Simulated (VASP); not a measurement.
# Sc4Cd11 (a cell with a defect) in VASP: single point with PBEsol

Aim: the single point of Sc4Cd11 (a cell with a defect) with PBEsol.

Program: VASP 6.6.1. These are calculated values, not measurements. Logs are shortened: lines on timing, memory, paths and dates and some standing lists are left out, and cuts for length are marked.

### 1 The cell of the first run

The cell holds a defect, 15 atoms: a = 6.259 Å, b = 6.259 Å, c = 9.627 Å, α = 90.00°, β = 90.00°, γ = 120.00°.

### 2 Single point, PBEsol (atoms taken out)

Contents of INCAR:

```
PREC = Accurate
ENCUT = 520
EDIFF = 1E-6
ISMEAR = 0
SIGMA = 0.05
LREAL = Auto
LASPH = True
NELM = 100
ALGO = Fast
ISIF = 2
LWAVE = False
LCHARG = False
GGA = PS
NBANDS = 101
```

Contents of KPOINTS:

```
Automatic mesh
0
Gamma
  3 3 2
```

Contents of POSCAR:

```
Sc4Cd11
1.0
    6.2591075105      0.0000000000      0.0000000000
   -3.1295537552      5.4205461091      0.0000000000
    0.0000000000      0.0000000000      9.6274002740
Sc Cd
4 11
Direct
    0.3430560342      0.6767366103      0.1251998427
    0.6811863496      0.2667260772      0.3726228159
    0.2674049993      0.6805074481      0.6275504111
    0.6774154361      0.3423769419      0.8749732805
    0.8217962259      0.6590070314      0.1358937992
    0.1606951895      0.8306009965      0.3661880570
    0.3498566523      0.1780785516      0.1285227543
    0.2028332623      0.3532053711      0.3774724117
    0.8561348367      0.1536500167      0.1169616893
    0.7165949424      0.7159160575      0.5000866135
    0.1543288937      0.8554558723      0.8832115377
    0.3538843063      0.2021543546      0.6227007114
    0.1787575118      0.3491777326      0.8716503689
    0.8312799801      0.1600163494      0.6339850662
    0.6596860040      0.8211172658      0.8642793239
```

Potentials or basis: VASP PAW PBE potentials, release 64 (Sc_sv, Cd).

On the command line:

```console
> cat potpaw_PBE.64/Sc_sv/POTCAR potpaw_PBE.64/Cd/POTCAR > POTCAR
> mpirun -np 1 vasp_std > vasp.out
```

OUTCAR:

```text
PREC = Accurate
   ENCUT = 520
   EDIFF = 1E-6
   ISMEAR = 0
   LREAL = Auto
   LASPH = True
   NELM = 100
   ISIF = 2
   GGA = PS

 ion  position               nearest neighbor table
   1  0.343  0.677  0.125-   6 2.95   8 3.00  13 3.02  15 3.04   5 3.06  11 3.07   9 3.11   7 3.12
                             7 3.14   9 3.17   5 3.21
   2  0.681  0.267  0.373-  14 2.88   9 2.92  10 2.97   7 3.00   6 3.03   8 3.03  12 3.05   5 3.14
                             6 3.30   8 3.30
   3  0.267  0.681  0.628-   6 2.88  11 2.92  10 2.97  13 3.00  14 3.03  12 3.03   8 3.05  15 3.14
                            14 3.30  12 3.30
   4  0.677  0.342  0.875-  14 2.95  12 3.00   7 3.02   5 3.04  15 3.06   9 3.07  11 3.11  13 3.12
                            13 3.14  11 3.17  15 3.21
   5  0.822  0.659  0.136-   6 2.88   7 2.98   9 3.00  11 3.03   4 3.04   1 3.06   2 3.14  15 3.15
                             1 3.21   7 3.28   9 3.28  10 3.62
   6  0.161  0.831  0.366-  10 2.81   3 2.88   5 2.88   1 2.95   7 2.97   2 3.03   8 3.13   8 3.15
                            12 3.19   2 3.30
   7  0.350  0.178  0.129-  11 2.95   6 2.97   8 2.97   5 2.98   2 3.00   4 3.02   9 3.02  13 3.09
                             1 3.12   1 3.14   9 3.25   5 3.28
   8  0.203  0.353  0.377-  12 2.87   7 2.97   1 3.00   2 3.03   3 3.05  10 3.10   6 3.13   9 3.14
                             6 3.15  14 3.19   2 3.30
   9  0.856  0.154  0.117-   2 2.92  13 2.95   5 3.00   7 3.02  15 3.03   4 3.07   1 3.11   8 3.14
                             1 3.17   7 3.25   5 3.28
  10  0.717  0.716  0.500-  14 2.81   6 2.81   3 2.97   2 2.97  12 3.10   8 3.10  15 3.62   5 3.62

  11  0.154  0.855  0.883-   3 2.92   7 2.95  15 3.00  13 3.02   5 3.03   1 3.07   4 3.11  12 3.14
                             4 3.17  13 3.25  15 3.28
  12  0.354  0.202  0.623-   8 2.87  13 2.97   4 3.00   3 3.03   2 3.05  10 3.10  14 3.13  11 3.14
                            14 3.15   6 3.19   3 3.30
  13  0.179  0.349  0.872-   9 2.95  14 2.97  12 2.97  15 2.98   3 3.00   1 3.02  11 3.02   7 3.09
                             4 3.12   4 3.14  11 3.25  15 3.28
  14  0.831  0.160  0.634-  10 2.81   2 2.88  15 2.88   4 2.95  13 2.97   3 3.03  12 3.13  12 3.15
                             8 3.19   3 3.30
  15  0.660  0.821  0.864-  14 2.88  13 2.98  11 3.00   9 3.03   1 3.04   4 3.06   3 3.14   5 3.15
                             4 3.21  13 3.28  11 3.28  10 3.62

  LATTYP: Found a hexagonal cell.
 ALAT       =     6.2591075105
 C/A-ratio  =     1.5381426598

  Lattice vectors:

 A1 = (   6.2591075105,   0.0000000000,   0.0000000000)
 A2 = (  -3.1295537552,   5.4205461091,   0.0000000000)
 A3 = (   0.0000000000,   0.0000000000,   9.6274002740)

Analysis of symmetry for initial positions (statically):
=====================================================================
 Subroutine PRICEL returns:
 Original cell was already a primitive cell.

 Routine SETGRP: Setting up the symmetry group for a
 hexagonal supercell.

 Subroutine GETGRP returns: Found  2 space group operations
 (whereof  1 operations were pure point group operations)
 out of a pool of 24 trial point group operations.

The static configuration has the point symmetry C_1 .
 The point group associated with its full space group is C_2 .

Analysis of symmetry for dynamics (positions and initial velocities):
=====================================================================
 Subroutine PRICEL returns:
 Original cell was already a primitive cell.

 Routine SETGRP: Setting up the symmetry group for a
 hexagonal supercell.

 Subroutine GETGRP returns: Found  2 space group operations
 (whereof  1 operations were pure point group operations)
 out of a pool of 24 trial point group operations.

The dynamic configuration has the point symmetry C_1 .
 The point group associated with its full space group is C_2 .

 Subroutine INISYM returns: Found  2 space group operations
 (whereof  1 operations are pure point group operations),
 and found     1 'primitive' translations

----------------------------------------------------------------------------------------

                                     Primitive cell

  volume of cell :     326.6363

  direct lattice vectors                    reciprocal lattice vectors
     6.259107510  0.000000000  0.000000000     0.159767187  0.092241628  0.000000000
    -3.129553755  5.420546109  0.000000000     0.000000000  0.184483257  0.000000000
[... 59 lines left out ...]
     0.000000000  0.000000000  0.000000000

 Subroutine IBZKPT returns following result:
 ===========================================

 Found      8 irreducible k-points:

 Following reciprocal coordinates:
            Coordinates               Weight
  0.000000  0.000000  0.000000      1.000000
  0.333333 -0.000000  0.000000      4.000000
 -0.333333  0.333333  0.000000      2.000000
  0.333333  0.333333  0.000000      2.000000
  0.000000  0.000000  0.500000      1.000000
  0.333333 -0.000000  0.500000      4.000000
 -0.333333  0.333333  0.500000      2.000000
  0.333333  0.333333  0.500000      2.000000
   k-points           NKPTS =      8   k-points in BZ     NKDIM =      8   number of bands    NBANDS=    101
   number of dos      NEDOS =    301   number of ions     NIONS =     15
   total plane-waves  NPLWV = 165888
   dimension x,y,z NGX =    48 NGY =   48 NGZ =   72
   dimension x,y,z NGXF=    96 NGYF=   96 NGZF=  144
   ions per type =               4  11
   NGX,Y,Z   is equivalent  to a cutoff of  12.75, 12.75, 12.43 a.u.
   NGXF,Y,Z  is equivalent  to a cutoff of  25.50, 25.50, 24.87 a.u.
 SYSTEM =  unknown system
   PREC   = accura    normal or accurate (medium, high low for compatibility)
   ISTART =      0    job   : 0-new  1-cont  2-samecut
   ICHARG =      2    charge: 1-file 2-atom 10-const
   ISPIN  =      1    spin polarized calculation?
   LNONCOLLINEAR =      F non collinear calculations
   LSORBIT =      F    spin-orbit coupling
   LASPH  =      T    aspherical Exc in radial PAW
   ENCUT  =  520.0 eV  38.22 Ry    6.18 a.u.  11.64 11.64 17.90*2*pi/ulx,y,z
   NELM   =    100;   NELMIN=  2; NELMDL= -5     # of ELM steps
   EDIFF  = 0.1E-05   stopping-criterion for ELM
   LREAL  =      T    real-space projection
   EDIFFG = 0.1E-04   stopping-criterion for IOM
   NSW    =      0    number of steps for IOM
   IBRION =     -1    ionic relax: 0-MD 1-quasi-New 2-CG
   NFREE  =      0    steps in history (QN), initial steepest desc. (CG)
   ISIF   =      2    stress and relaxation
   ISYM   =      2    0-nonsym 1-usesym 2-fastsym
   POTIM  = 0.5000    time-step for ionic-motion
   TEBEG  =    0.0;   TEEND  =   0.0 temperature during run
   PSTRESS=    0.0 pullay stress
   NELECT =     176.0000    total number of electrons
   NUPDOWN=      -1.0000    fix difference up-down
   EMIN   =  10.00;   EMAX   =-10.00  energy-range for DOS
   EFERMI =   0.00;   METHOD = LEGACY
   ISMEAR =     0;   SIGMA  =   0.05  broadening in eV -4-tet -1-fermi 0-gaus
   EFERMI_NEDOS =   21; number of points for ismear=-14 and -15
   IALGO  =     68    algorithm
   IMIX   =      4    mixing-type and parameters
     AMIX     =   0.40;   BMIX     =  1.00
     AMIX_MAG =   1.60;   BMIX_MAG =  1.00
  volume/ion in A,a.u.               =      21.78       146.95
  Fermi-wavevector in a.u.,A,eV,Ry     =   1.332164  2.517424 24.145713  1.774660
  Thomas-Fermi vector in A             =   2.461119
   LORBIT       =      0    0 simple, 1 ext, 2 COOP (PROOUT), +10 PAW based schemes
   GGA     = PS    functional components
   LHFCALC =     F    Hartree Fock is set to
   AEXX    =    0.0000 exact exchange contribution
   IVDW    =     0    specifies the selected vdW correction
   LEPSILON=     F    determine dielectric tensor
   LRPA    =     F    only Hartree local field effects (RPA)
 non-spin polarized calculation
 RMM-DIIS sequential band-by-band and
 Gauss-broadening in eV      SIGMA  =   0.05
  energy-cutoff  :      520.00
  volume of cell :      326.64
 maximum number of plane-waves:      8814
 NGX is ok and might be reduce to    48
   NGX = 23   NGY = 23   NGZ = 35

 number of electron     176.0000009 magnetization

 Free energy of the ion-electron system (eV)
  ---------------------------------------------------
  ext. energy  EPLUGINS =         0.00000000
  ---------------------------------------------------
  free energy    TOTEN  =       -42.11205922 eV

  energy without entropy =      -42.09956819  energy(sigma->0) =      -42.10581371

 E-fermi :   3.0680     XC(G=0): -10.9585

 val. band max:        3.0290231702   @ k =  -0.3333   0.3333   0.0000
 cond. band min:       3.0695393253   @ k =   0.3333   0.3333   0.0000
 fundamental gap:      0.0405161551
 Fermi energy:         3.0680436532

 k-point     1 :       0.0000    0.0000    0.0000
  band No.  band energies     occupation
      1     -46.7226      2.00000
      2     -46.7217      2.00000
      3     -46.7215      2.00000
      4     -46.7208      2.00000
      5     -25.5180      2.00000
      6     -25.5141      2.00000
[... 813 lines left out ...]
     99       4.7235      0.00000
    100       4.8967      0.00000
 [bands above 100 left out]

------------------------ aborting loop because EDIFF is reached ----------------------------------------

  FORCE on cell =-STRESS in cart. coord.  units (eV):
  Direction    XX          YY          ZZ          XY          YZ          ZX
  --------------------------------------------------------------------------------------
  -------------------------------------------------------------------------------------
  Total       -1.2340951     -2.7278850     -0.9292070     -1.2936600      0.4681898     -0.8109287
  in kB       -6.0533352    -13.3804941     -4.5578349     -6.3455057      2.2965085     -3.9776701
  external PRESSURE =      -7.9972214 kB  Pullay stress =       0.0000000 kB

 VOLUME and BASIS-vectors are now :
 -----------------------------------------------------------------------------
  energy-cutoff  :      520.00
  volume of cell :      326.64
      direct lattice vectors                 reciprocal lattice vectors
     6.259107510  0.000000000  0.000000000     0.159767187  0.092241628  0.000000000
    -3.129553755  5.420546109  0.000000000     0.000000000  0.184483257  0.000000000
     0.000000000  0.000000000  9.627400274     0.000000000  0.000000000  0.103870201

 POSITION                                       TOTAL-FORCE (eV/Angst)
 -----------------------------------------------------------------------------------
      0.02934      3.66828      1.20535        -0.013091      0.001635      0.003889
      3.42889      1.44580      3.58739         0.000811      0.021398      0.002941
     -0.45597      3.68872      6.04168         0.018126      0.011402     -0.002941
      3.16853      1.85587      8.42372         0.007962     -0.010520     -0.003889
      3.08131      3.57218      1.30830         0.002326     -0.007255      0.007900
     -1.59360      4.50231      3.52544         0.011817     -0.001043      0.014249
      1.63248      0.96528      1.23734         0.010083     -0.005137     -0.012879
      0.16418      1.91457      3.63408        -0.020171     -0.002864      0.009130
      4.87778      0.83287      1.12604        -0.012524      0.006574     -0.002413
      2.24475      3.88066      4.81453        -0.001151     -0.001993      0.000000
     -1.71123      4.63704      8.50303         0.011955     -0.007559      0.002413
      1.58235      1.09579      5.99499         0.007605     -0.018901     -0.009130
      0.02609      1.89273      8.39173        -0.009491      0.006164      0.012879
      4.70229      0.86738      6.10363        -0.006812      0.009712     -0.014249
      1.55931      4.45090      8.32076        -0.007446     -0.001613     -0.007900
 -----------------------------------------------------------------------------------
    total drift:                                0.000104     -0.002808     -0.001505

  FREE ENERGIE OF THE ION-ELECTRON SYSTEM (eV)
  ---------------------------------------------------
  free  energy   TOTEN  =       -42.1120592211 eV

  energy  without entropy=      -42.0995681948  energy(sigma->0) =      -42.10581371
```

Wall time 5.8 min (1 thread of Intel Xeon 6975P-C (Granite Rapids), shared host); peak memory 0.49 GiB.

What came out:

```yaml
Free_energy: -42.1121 eV
Pressure: -0.8 GPa
Largest_force: 0.022 eV/Å
Band_gap_on_the_k_mesh: zero (bands 88 and 89 overlap by 0.75 eV)
```

Forces in eV/Å, atoms in the order of the input:
```
Sc  -0.013  0.002  0.004
Sc   0.001  0.021  0.003
Sc   0.018  0.011 -0.003
Sc   0.008 -0.011 -0.004
Cd   0.002 -0.007  0.008
Cd   0.012 -0.001  0.014
Cd   0.010 -0.005 -0.013
Cd  -0.020 -0.003  0.009
Cd  -0.013  0.007 -0.002
Cd  -0.001 -0.002  0.000
Cd   0.012 -0.008  0.002
Cd   0.008 -0.019 -0.009
Cd  -0.009  0.006  0.013
Cd  -0.007  0.010 -0.014
Cd  -0.007 -0.002 -0.008
```

Levels at points of the mesh, in eV from the Fermi level:
| k point | band 84 | band 85 | band 86 | band 87 | band 88 | band 89 | band 90 | band 91 | band 92 | band 93 |
| --- | --- | --- | --- | --- | --- | --- | --- | --- | --- | --- |
| (0.00, 0.00, 0.00) | -1.12 | -1.12 | -0.93 | -0.88 | -0.75 | -0.69 | -0.46 | -0.23 | 0.62 | 0.83 |
| (0.00, 0.00, 0.50) | -1.56 | -1.36 | -1.18 | -0.88 | -0.29 | -0.07 | 0.08 | 0.08 | 0.24 | 0.45 |

Caveat: the k points lie up to 0.39 Å⁻¹ apart, too coarse for converged energies and pressures of a metal; the cell differs from its parent crystal (atoms taken out); the PAW data sets were made with another functional, which shifts forces and pressure a little.
